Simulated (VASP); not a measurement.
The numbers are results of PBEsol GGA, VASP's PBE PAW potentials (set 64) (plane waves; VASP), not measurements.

VASP input:

KPOINTS:
```
Regular mesh
0
gamma
9 9 7
0 0 0
```

**INCAR**
```
ISIF = 3
SYSTEM = PtTe2
ISMEAR = 1
PREC = Accurate
EDIFFG = -0.02
NELM = 100
SIGMA = 0.1
ENCUT = 500
PSTRESS = 450   ! kbar
NSW = 40
LWAVE = .False.
GGA = PS   ! PBEsol
EDIFF = 1E-6   ! SCF stop (eV)
IBRION = 2
LREAL = .False.   ! projection in real space or not
ALGO = Normal   ! blocked Davidson
LASPH = .True.   ! aspherical one-centre terms
LCHARG = .False.
LMAXMIX = 6
```

**POSCAR**
```
PtTe2
1
    1.9132913349    -3.3139033791    -0.0000000000
    1.9132913349     3.3139033791     0.0000000000
   -0.0000000000    -0.0000000000     4.3275898563
Te Pt
2 1
Direct
  0.3333330000   0.6666670000   0.2899953631
  0.6666670000   0.3333330000   0.7100046369
  0.0000000000   0.0000000000   0.0000000000
```

POTCAR, in this order: Te Pt (PBE.64 set). Program: vasp_std.

The resulting files:

OSZICAR:
```
       N       E                     dE             d eps       ncg     rms          rms(c)
DAV:   1     0.111468741154E+03    0.11147E+03   -0.97434E+03  2102   0.125E+03
DAV:   2    -0.100116836963E+02   -0.12148E+03   -0.11881E+03  2644   0.234E+02
DAV:   3    -0.138859719275E+02   -0.38743E+01   -0.38536E+01  2595   0.436E+01
DAV:   4    -0.139216682858E+02   -0.35696E-01   -0.35664E-01  2497   0.469E+00
DAV:   5    -0.139222925053E+02   -0.62422E-03   -0.62422E-03  2658   0.588E-01    0.215E+01
DAV:   6    -0.135621051606E+02    0.36019E+00   -0.19565E+00  2280   0.130E+01    0.132E+01
DAV:   7    -0.134856562186E+02    0.76449E-01   -0.42361E-01  2175   0.655E+00    0.419E+00
DAV:   8    -0.134552115863E+02    0.30445E-01   -0.69740E-02  2343   0.272E+00    0.702E-01
DAV:   9    -0.134548221433E+02    0.38944E-03   -0.81374E-03  2455   0.730E-01    0.221E-01
DAV:  10    -0.134547698328E+02    0.52311E-04   -0.54391E-04  2546   0.209E-01    0.170E-01
DAV:  11    -0.134547699419E+02   -0.10906E-06   -0.24259E-05  2539   0.426E-02    0.535E-02
DAV:  12    -0.134547613190E+02    0.86228E-05   -0.20453E-05  2357   0.442E-02    0.227E-02
DAV:  13    -0.134547601749E+02    0.11441E-05   -0.75154E-06  2378   0.223E-02    0.482E-03
DAV:  14    -0.134547600576E+02    0.11729E-06   -0.25692E-07  1217   0.389E-03
   1 F= 0.19586583E+01 E0= 0.19586653E+01  d E =0.195866E+01
```

### OUTCAR
```
------------------------ aborting loop because EDIFF is reached ----------------------------------------
  FORCE on cell =-STRESS in cart. coord.  units (eV):
  Direction    XX          YY          ZZ          XY          YZ          ZX
  --------------------------------------------------------------------------------------
  Total       15.4127016     15.4125674     15.3929743      0.0000000     -0.0000000      0.0000000
  in kB      449.9790715    449.9751547    449.4031268      0.0000000     -0.0000000      0.0000000
  external PRESSURE =      -0.2142157 kB  Pullay stress =     450.0000000 kB
  volume of cell :       54.88
      direct lattice vectors                 reciprocal lattice vectors
     1.913291335 -3.313903379  0.000000000     0.261329778 -0.150879474  0.000000000
     1.913291335  3.313903379  0.000000000     0.261329778  0.150879474  0.000000000
     0.000000000  0.000000000  4.327589856     0.000000000  0.000000000  0.231075502
  FREE ENERGIE OF THE ION-ELECTRON SYSTEM (eV)
  ---------------------------------------------------
  free  energy   TOTEN  =       -13.4547600576 eV

  energy  without entropy=      -13.4547392458  energy(sigma->0) =      -13.45475312
  enthalpy is  TOTEN    =         1.9586583474 eV   P V=       15.4134184051

 reached required accuracy - stopping structural energy minimisation
```
(Selected blocks of OUTCAR.)

The compound is PtTe2 in the 1T layered structure. It was relaxed first under an external pressure of 45 GPa.
